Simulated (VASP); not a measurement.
Computed with LDA (Ceperley-Alder, Perdew-Zunger), VASP's LDA PAW potentials (set 64) (plane waves; VASP).

Input for VASP

**INCAR**
```
SYSTEM = CsSnI3
PREC = Accurate; ENCUT = 400; LREAL = .FALSE.
LASPH = .TRUE.
EDIFF = 1E-6; NELM = 100; ALGO = Normal
LMAXMIX = 4
ISMEAR = 0; SIGMA = 0.05
IBRION = 2; NSW = 60; ISIF = 3
EDIFFG = -0.02
LWAVE = .FALSE.; LCHARG = .FALSE.
```

POSCAR:
```
CsSnI3
1
    6.0245526473    -0.0000000000    -0.0000000000
   -0.0000000000     6.0245526473    -0.0000000000
    0.0000000000    -0.0000000000     6.0245526473
Cs Sn I
1 1 3
Direct
  0.5000000000   0.5000000000   0.5000000000
  0.0000000000   0.0000000000   0.0000000000
  0.5000000000   0.0000000000   0.0000000000
  0.0000000000   0.5000000000   0.0000000000
  0.0000000000   0.0000000000   0.5000000000
```

**KPOINTS**
```
Automatic mesh
0
Gamma
4 4 4
0 0 0
```

POTCAR, in this order: Cs_sv Sn_d I (LDA.64 set). Program: vasp_std.

Unless said otherwise, spin-orbit coupling is left out, though it shifts the bands of the heavy elements here.

Estimate the energy per atom (σ→0), volume per atom, band gap (on the k-mesh).

```yaml
energy per atom (σ→0): -3.201 eV/atom
band gap (on the k-mesh): none (metal, semimetal or under 0.01 eV)
volume_per_atom: 44.21 Å³/atom
```

### OSZICAR
```
...
DAV:   1    -0.160424657134E+02   -0.38032E-01   -0.77276E-01   652   0.814E+00    0.102E+00
DAV:   2    -0.160142214843E+02    0.28244E-01   -0.50717E-02   654   0.213E+00    0.436E-01
DAV:   3    -0.160071893685E+02    0.70321E-02   -0.20882E-02   688   0.118E+00    0.162E-01
DAV:   4    -0.160069345200E+02    0.25485E-03   -0.54128E-04   582   0.154E-01    0.138E-01
DAV:   5    -0.160068050220E+02    0.12950E-03   -0.21281E-04   764   0.117E-01    0.345E-02
DAV:   6    -0.160067990658E+02    0.59562E-05   -0.39639E-05   656   0.609E-02    0.607E-03
DAV:   7    -0.160067988079E+02    0.25794E-06   -0.14390E-06   362   0.750E-03
   2 F= -.16006799E+02 E0= -.16006195E+02  d E =-.236486E-02
```

The structure comes from a computed database's CsSnI3 entry (Pm-3m); how it stands against other phases isn't given here. This run relaxes it. Symmetry was kept, so distortions that lower it aren't found. The start is the result of an earlier pass.
